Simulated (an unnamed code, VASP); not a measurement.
# Ru16C (Ru(0001)-c(4x2)-C, fcc site) in two plane-wave programs

Wanted: the spread between two codes on one cell, functional and k mesh. The cell is taken from a series of runs on this material, whose earlier steps may have relaxed, scaled, displaced or heated it; both programs get it as it stands.

Method: plane waves, with VASP 6.6.1 beside it; PBE, in the unnamed code.

### 1. The starting structure

The cell holds 17 atoms: 16 Ru and 1 C. Cell: a = 5.400 Å, b = 4.677 Å, c = 25.057 Å, α = 90.0°, β = 90.0°, γ = 90.0°. Vacuum lies along c.

### 2. The unnamed code: single point, PBE

The unnamed code runs on its default PAW (the set named soft_2) files.

A single point takes one fixed geometry, so differences don't come from the geometry; what else differs is listed under the comparison.

File input.yaml:

```yaml
crystal:
  lattice:
    - [5.4, 0.0, 0.0]
    - [0.0, 4.6765371804, 0.0]
    - [0.0, 0.0, 25.0570087587]
  atoms:
    - { symbol: Ru, position: [0.0, 0.33333333, 0.3392264449] }
    - { symbol: Ru, position: [0.25, 0.83333333, 0.3392264449] }
    - { symbol: Ru, position: [0.5, 0.33333333, 0.3392264449] }
    - { symbol: Ru, position: [0.75, 0.83333333, 0.3392264449] }
    - { symbol: Ru, position: [0.0, 0.0, 0.4245678366] }
    - { symbol: Ru, position: [0.25, 0.5, 0.4245678366] }
    - { symbol: Ru, position: [0.5, 0.0, 0.4245678366] }
    - { symbol: Ru, position: [0.75, 0.5, 0.4245678366] }
    - { symbol: Ru, position: [-0.000200103, 0.332584246, 0.5107631647] }
    - { symbol: Ru, position: [0.25, 0.8352860586, 0.5094570713] }
    - { symbol: Ru, position: [0.500200103, 0.332584246, 0.5107631647] }
    - { symbol: Ru, position: [0.75, 0.8310477762, 0.5084490496] }
    - { symbol: Ru, position: [-0.0102390337, -0.0072074414, 0.5973988314] }
    - { symbol: Ru, position: [0.25, 0.50340981, 0.5979530071] }
    - { symbol: Ru, position: [0.5102390337, -0.0072074414, 0.5973988314] }
    - { symbol: Ru, position: [0.75, 0.5082791685, 0.5927393694] }
    - { symbol: C, position: [0.25, 0.1593668819, 0.6400700693] }
kpoints:
  mp_grid: { grid: [12, 14, 1] }
hamiltonian:
  xc: pbe
scf:
  occupations: { method: fermi_dirac, width: 0.05 }
  convergence: { dr2_threshold: 1.0e-09 }
  n_extra_bands: 33
efield:
  axis: 3
  dipole_correction: true
  ramp_position: 0.97
  ramp_width: 0.06
output:
  band_densities:
    - { e_range: [-0.2, 0] }
    - { e_range: [-0.7, 0] }
    - { e_range: [-1.5, 0] }
    - { e_range: [0, 0.2] }
    - { e_range: [0, 0.7] }
    - { e_range: [0, 1.5] }
    - { e_range: [-2.0, -1.8] }
    - { e_range: [-1.8, -1.6] }
    - { e_range: [-1.6, -1.4] }
    - { e_range: [-1.4, -1.2] }
    - { e_range: [-1.2, -1.0] }
    - { e_range: [-1.0, -0.8] }
    - { e_range: [-0.8, -0.6] }
    - { e_range: [-0.6, -0.4] }
    - { e_range: [-0.4, -0.2] }
    - { e_range: [0.2, 0.4] }
    - { e_range: [0.4, 0.6] }
    - { e_range: [0.6, 0.8] }
    - { e_range: [0.8, 1.0] }
    - { e_range: [1.0, 1.2] }
    - { e_range: [1.2, 1.4] }
    - { e_range: [1.4, 1.6] }
    - { e_range: [1.6, 1.8] }
    - { e_range: [1.8, 2.0] }
  band_residual_tolerance: 0.0001
  dos: { projected: true, e_range: [-5, 4] }
  write_potential: true
  write_density: true
  volumetric_format: npy
```

Command:

```bash
> dft run input.yaml --threads 4 --pin off --max-ram 6144MiB --backend cpu --events-out ev --progress --plain --runs-dir out
```

Numbers of over 12 decimals in the logs are rounded to 6 here.

Log:

```text
scf.n_extra_bands = 33 over 130 filled bands (N_el = 260.0): the run solves 163 bands
Engine: dft, x86_64-unknown-linux-gnu
Pseudopotentials: kind: paw
Pseudopotential: Ru, paw, valence charge 16, recommended cutoff 420 eV (normal), Ru.paw
Pseudopotential: C, paw, valence charge 4, recommended cutoff 420 eV (normal), C.paw
Functional definition: PBE
  parameter kappa = 0.804
  parameter beta = 0.066725
  exchange = pbe_x(kappa = kappa, mu = beta*pi^2/3)
  correlation = pbe_c(beta = beta)
Crystal: 17 atoms, lattice volume = 632.772 Å³
Basis set: ecut = 420 eV, 12299 PW (Γ)
Bands: 163, of which v1, the nominal top of the filled ones, is band 130 counted from 1 (129 counted from 0)
Symmetry: 2 space group operations
Space group: Pm (ITA 6), of the structure as read, at distance tolerance 8.6e-5 Å
k-points: 56 of 168 (time reversal used)
Non-local potential: Ru, projectors of the file, l = 0: 3, l = 1: 2, l = 2: 2, l = 3: 1
Non-local potential: C, projectors of the file, l = 0: 2, l = 1: 2, l = 2: 1
PAW form: soft (Blöchl's): semilocal exchange-correlation on the pseudo side does not see the compensation charge
PAW one-centre angular grid: Ru, 590 points (default); XC on 64 Gauss nodes
PAW one-centre angular grid: C, 110 points (default); XC on 64 Gauss nodes
Initial density: superposition of atomic densities (neutral atoms: chi_scale 0, normalization atom), corrected by the library's trained network
Initial wavefunctions: pseudopotential atomic-orbital guess
Functional: x = pbe(κ = 0.804, μ = 0.219515), c = pbe(β = 0.066725)
SCF iter   1: F=—  HF=-94300.798456 eV  |F-HF|=—  |Δ(HF+E_count)|=         —  Δρ=9.79e-3  dr2=2.85e0  ethr=1.77e-3  p=-0.038 e·Å  D=-1.09e-2 V/Å  ΔV_dip=0.27 eV  dr2_dipole=9.30e-2  V_vac-E_F(+/−)=4.97/4.70 eV  ⟨swp⟩=7.4  Hψ=36700  notcnv=0  defer=348
efield: sawtooth ramp at fractional position 0.9700 (set: `efield.ramp_position`, or a place that a band, a saddle search or an elastic batch's reference lends), width 0.0600; the density the first Hamiltonian is built on has a dipole p = -0.038 e·Å; the dipole correction subtracts the counter field D = -1.09e-2 V/Å, which shifts the + side's vacuum level by +0.27 eV against the − side's; the planar-averaged density in the ramp window peaks in size at 5.0e-6 e/Å³
preconditioner: auto → LDOS  [metal: Δε(μ)=0.002 eV  Ē_g=5.322 eV  σ=0.050 eV  W_gap=0.01  n_scr=140 (ndim 8)  ℏωp=17.0 eV  f_vac=0.587  D(μ)=19.58/eV (n_scr^D=140)  β→1.0]
SCF iter   2: F=—  HF=-94300.743347 eV  |F-HF|=—  |Δ(HF+E_count)|=   5.51e-2  Δρ=3.41e-3  dr2=1.81e-1  ethr=1.09e-3  p=-0.063 e·Å  D=-1.81e-2 V/Å  ΔV_dip=0.45 eV  dr2_dipole=1.54e-2  V_vac-E_F(+/−)=5.41/4.96 eV  ⟨swp⟩=1.9  Hψ=10823  notcnv=0  defer=529
SCF iter   3: F=—  HF=-94300.730998 eV  |F-HF|=—  |Δ(HF+E_count)|=   1.23e-2  Δρ=1.13e-3  dr2=2.10e-2  ethr=6.95e-5  p=-0.053 e·Å  D=-1.52e-2 V/Å  ΔV_dip=0.38 eV  dr2_dipole=9.45e-4  V_vac-E_F(+/−)=5.40/5.01 eV  ⟨swp⟩=2.1  Hψ=14132  notcnv=0  defer=571
SCF iter   4: F=—  HF=-94300.728422 eV  |F-HF|=—  |Δ(HF+E_count)|=   2.58e-3  Δρ=2.80e-4  dr2=1.17e-3  ethr=8.08e-6  p=-0.055 e·Å  D=-1.56e-2 V/Å  ΔV_dip=0.39 eV  dr2_dipole=3.33e-5  V_vac-E_F(+/−)=5.42/5.03 eV  ⟨swp⟩=2.1  Hψ=12477  notcnv=0  defer=571
SCF iter   5: F=—  HF=-94300.728399 eV  |F-HF|=—  |Δ(HF+E_count)|=   2.33e-5  Δρ=8.44e-5  dr2=1.10e-4  ethr=4.50e-7  p=-0.054 e·Å  D=-1.53e-2 V/Å  ΔV_dip=0.38 eV  dr2_dipole=3.09e-8  V_vac-E_F(+/−)=5.42/5.04 eV  ⟨swp⟩=2.9  Hψ=14655  notcnv=0  defer=571
SCF iter   6: F=—  HF=-94300.728453 eV  |F-HF|=—  |Δ(HF+E_count)|=   5.40e-5  Δρ=3.92e-5  dr2=1.98e-5  ethr=4.25e-8  p=-0.053 e·Å  D=-1.51e-2 V/Å  ΔV_dip=0.38 eV  dr2_dipole=3.58e-7  V_vac-E_F(+/−)=5.43/5.05 eV  ⟨swp⟩=2.4  Hψ=14204  notcnv=0  defer=571
SCF iter   7: F=—  HF=-94300.728434 eV  |F-HF|=—  |Δ(HF+E_count)|=   1.89e-5  Δρ=1.50e-5  dr2=2.54e-6  ethr=7.63e-9  p=-0.052 e·Å  D=-1.50e-2 V/Å  ΔV_dip=0.38 eV  dr2_dipole=4.09e-7  V_vac-E_F(+/−)=5.43/5.05 eV  ⟨swp⟩=2.9  Hψ=15300  notcnv=0  defer=570
SCF iter   8: F=—  HF=-94300.728436 eV  |F-HF|=—  |Δ(HF+E_count)|=   2.29e-6  Δρ=5.93e-6  dr2=3.16e-7  ethr=9.77e-10  p=-0.052 e·Å  D=-1.49e-2 V/Å  ΔV_dip=0.37 eV  dr2_dipole=2.79e-8  V_vac-E_F(+/−)=5.43/5.05 eV  ⟨swp⟩=2.5  Hψ=14093  notcnv=0  defer=570
SCF iter   9: F=—  HF=-94300.728437 eV  |F-HF|=—  |Δ(HF+E_count)|=   7.44e-7  Δρ=1.90e-6  dr2=3.86e-8  ethr=1.22e-10  p=-0.052 e·Å  D=-1.49e-2 V/Å  ΔV_dip=0.37 eV  dr2_dipole=3.75e-10  V_vac-E_F(+/−)=5.43/5.05 eV  ⟨swp⟩=2.8  Hψ=14959  notcnv=0  defer=570
SCF iter  10: F=—  HF=-94300.728437 eV  |F-HF|=—  |Δ(HF+E_count)|=   6.35e-8  Δρ=8.65e-7  dr2=7.10e-9  ethr=1.48e-11  p=-0.052 e·Å  D=-1.49e-2 V/Å  ΔV_dip=0.37 eV  dr2_dipole=3.04e-12  V_vac-E_F(+/−)=5.43/5.05 eV  ⟨swp⟩=2.6  Hψ=14658  notcnv=0  defer=570
[...]
E_vxc        = -3871.872142  (∫ρ·V_xc dr)
  E_paw        = -55472.440901  (= ΣΔE_a)
  E_vpaw       = -3556.064958  (= ΣTr[D̂ρ^β])
  E_aug_tail   = -0.003029  (compensation charges beyond the density's cutoff)
  E_efield     = 0.000389  (sawtooth field / dipole correction)
  E_vefield    = -2.897544  (∫n·V_field dr)
  E_ewald      = 186063.163290
  E_smearing   = -0.159851  (= −TS)
  E_closure    = -0.000000  (closes the sum)
  Σ components = -94300.728437   (vs F -94300.728437, Δ=0.00e0)
--- Band table (eV; the first three rows and the last of 56) ---
  k-point 0: bands = [... 126 lower, 4.7706, 4.8515, 4.9559, 4.9699, 5.0809, 5.0907, 5.3371, 5.4409, ... 29 higher]
  k-point 1: bands = [... 126 lower, 4.8031, 4.8921, 4.9370, 4.9611, 5.0875, 5.1077, 5.2100, 5.4382, ... 29 higher]
  k-point 2: bands = [... 126 lower, 4.7219, 4.8538, 4.9125, 5.0516, 5.0814, 5.1933, 5.2029, 5.4483, ... 29 higher]
  k-point 55: bands = [... 126 lower, 4.5081, 4.5081, 4.6006, 4.6569, 4.8120, 4.8881, 5.1865, 5.1876, ... 29 higher]
--- Band densities, each state counted as filled ---
  window                                       electrons  max residual (eV)  cut levels
  e_range: [-0.2, 0]                            3.797619             3.0e-6           0
  e_range: [-0.7, 0]                           12.690476             3.0e-6           0
  e_range: [-1.5, 0]                           28.738095             3.0e-6           0
  e_range: [0, 0.2]                             3.916667             1.8e-5           0
  e_range: [0, 0.7]                            14.154762             3.5e-5           0
  e_range: [0, 1.5]                            34.500000             3.5e-5           0
  e_range: [-2, -1.8]                           5.238095             2.0e-6           0
  e_range: [-1.8, -1.6]                         5.285714             2.1e-6           0
  e_range: [-1.6, -1.4]                         4.940476             2.1e-6           0
  e_range: [-1.4, -1.2]                         4.714286             1.8e-6           0
  e_range: [-1.2, -1]                           2.869048             2.3e-6           0
  e_range: [-1, -0.8]                           3.595238             2.2e-6           0
  e_range: [-0.8, -0.6]                         4.047619             2.3e-6           0
  e_range: [-0.6, -0.4]                         3.726190             2.3e-6           0
  e_range: [-0.4, -0.2]                         3.238095             2.3e-6           0
  e_range: [0.2, 0.4]                           3.869048             2.2e-5           0
  e_range: [0.4, 0.6]                           4.047619             3.2e-5           0
  e_range: [0.6, 0.8]                           4.345238             3.5e-5           0
  e_range: [0.8, 1]                             5.345238             3.2e-5           0
  e_range: [1, 1.2]                             4.785714             3.3e-5           0
  e_range: [1.2, 1.4]                           5.500000             3.2e-5           0
  e_range: [1.4, 1.6]                           4.869048             2.7e-5           0
  e_range: [1.6, 1.8]                           2.702381             3.1e-5           0
  e_range: [1.8, 2]                             1.547619             5.4e-6           0
```

It took 11 min on 4 threads of Intel Xeon Platinum 8259CL at 2.50GHz (Skylake/Cascade Lake), shared host; peak memory 5 GiB.

In the SCF lines HF is the Harris–Foulkes energy and dr2 the Hartree energy of the density residual, in eV; the loop may stop once dr2 is under the threshold and the program's other checks hold. Hψ counts applications of the Hamiltonian.

[end of part 1 of 2]

[Lines on the potential files, build, host, timing and source positions are cut from VASP's logs without a mark.]

[Logs are printed without paths, hosts, clocks, repeated set-up lines and the standing remarks that a program may print on its own settings, such as how far it seeks lower states.]

[Hosts, paths, dates, database ids (printed as entryN), source tags and the programs' standing remarks are cut or masked in the printed files.]

[VASP runs that did not converge can be left out without a line of their own.]
